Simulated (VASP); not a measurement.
VASP runs on ZrSe$_{2}$ (space group P-3m1) share one base input (PBE GGA, plane waves, VASP's PBE PAW potentials (set 64)) and change the settings named in each case.

### KPOINTS
```
kpoints
0
G
8 8 4
```

### INCAR
```
SYSTEM=ZrSe2
ISIF=2   # forces and stress, cell fixed
ENCUT=300   # plane-wave cut-off (eV)
LWAVE=F
GGA=PE   # PBE
ALGO=Normal
LASPH=T
NELM=100   # most electronic steps
PREC=Accurate
SIGMA=0.05   # width (eV)
EDIFF=1E-6   # SCF stop (eV)
LCHARG=F
LMAXMIX=4   # l cut-off of mixed one-centre charges
LREAL=F   # projection in real space or not
ISMEAR=-1   # Fermi-Dirac
```

File POSCAR:
```
ZrSe2
1
    3.7429300000     0.0000000000     0.0000000000
   -1.8714650000     3.2414730000     0.0000000000
    0.0000000000     0.0000000000     6.2853520000
Zr Se
1 2
Direct
  0.0000000000   0.0000000000   0.0000000000
  0.6666670000   0.3333330000   0.7558800000
  0.3333330000   0.6666670000   0.2441200000
```

POTCAR, in this order: Zr_sv Se (PBE.64 set). Program: vasp_std.

```
change                                                                                                                          E (eV/atom)  P (GPa)  −TS (eV)
------------------------------------------------------------------------------------------------------------------------------  -----------  -------  --------
base run                                                                                                                            -6.5025     5.07   -0.0005
GGA = PS                                                                                                                            -6.9246     1.90   -0.0008
GGA_COMPAT = .FALSE., LNONCOLLINEAR = .TRUE., LSORBIT = .TRUE., MAGMOM = 0.0 0.0 0.0 0.0 0.0 0.0 0.0 0.0 0.0, program vasp_ncl      -6.5387     5.07   -0.0011
KPOINTS 3×3×2 Γ-centred mesh                                                                                                        -6.4123     6.04   -0.0015
LDAU = .TRUE., LDAUJ = 0 0, LDAUL = 2 -1, LDAUTYPE = 2, LDAUU = 8.0 0                                                               -5.0270    12.40    0.0000
```
 Energies of different potentials or functionals have different zeros. At this cut-off the stress carries a Pulay error, which pulls relaxed volumes low.

The structure comes from a computed database's ZrSe2 entry; how it stands against other phases isn't given here. The cell was not relaxed at this level.
